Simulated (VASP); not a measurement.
Level of theory: optB88-vdW, VASP's PBE PAW potentials (set 64) (plane waves; VASP).

Input for VASP

### INCAR
```
AGGAC  =  0.0
LMAXMIX  =  4   ! l cut-off of mixed one-centre charges
PARAM1  =  0.1833333333
ALGO  =  Normal   ! blocked Davidson
NELM  =  100   ! most electronic steps
LASPH  =  .True.   ! aspherical one-centre terms
LREAL  =  .False.
ISMEAR  =  1   ! Methfessel-Paxton
GGA  =  BO
LCHARG  =  .False.
PARAM2  =  0.22
ENCUT  =  400   ! plane-wave cut-off (eV)
EDIFF  =  1E-6
LWAVE  =  .False.
PREC  =  Accurate
LUSE_VDW  =  .True.
SYSTEM  =  Ag
SIGMA  =  0.1
ISIF  =  2
```

POSCAR:
```
Ag
2.8806360
  0.0000000000   0.6896893603   0.7241053712
  0.7157190287   0.0000000000   0.7241053712
  0.7157190287   0.6896893603   0.0000000000
Ag
1
Cartesian
  0.0000000000   0.0000000000   0.0000000000
```

File KPOINTS:
```
Automatic
0
G
 14 14 14
0 0 0
```

POTCAR, in this order: Ag (PBE.64 set). Program: vasp_std.

Q: Estimate the energy per atom (σ→0), pressure, band gap (on the k-mesh).

A: 
```json
{
  "energy per atom (σ→0)": "0.360 eV/atom",
  "band gap (on the k-mesh)": "none (metal, semimetal or under 0.01 eV)",
  "pressure": "29.2 kbar"
}
```

### OSZICAR
```
...
DAV:   5     0.111962014730E+00   -0.42559E-05   -0.42556E-05  8489   0.614E-02    0.507E+00
DAV:   6     0.347368309606E+00    0.23541E+00   -0.11033E+00  7864   0.113E+01    0.324E+00
DAV:   7     0.356421820977E+00    0.90535E-02   -0.88299E-03  8329   0.101E+00    0.180E+00
DAV:   8     0.359834637723E+00    0.34128E-02   -0.68450E-04  7941   0.282E-01    0.631E-02
DAV:   9     0.359824302875E+00   -0.10335E-04   -0.64433E-06  9029   0.226E-02    0.104E-02
DAV:  10     0.359819162349E+00   -0.51405E-05   -0.44356E-06  8324   0.255E-02    0.379E-03
DAV:  11     0.359819371990E+00    0.20964E-06   -0.51995E-08  4081   0.235E-03
   1 F= 0.35981937E+00 E0= 0.35984396E+00  d E =-.737540E-04
```

The compound is Ag in the fcc structure. The cell was not relaxed at this level, and it is strained from cubic to orthorhombic (Fmmm). The run is one of a series of settings (AGGAC = 0.0, GGA = BO, LUSE_VDW = .TRUE., PARAM1 = 0.1833333333, PARAM2 = 0.22 against the base run), some of them coarse on purpose.
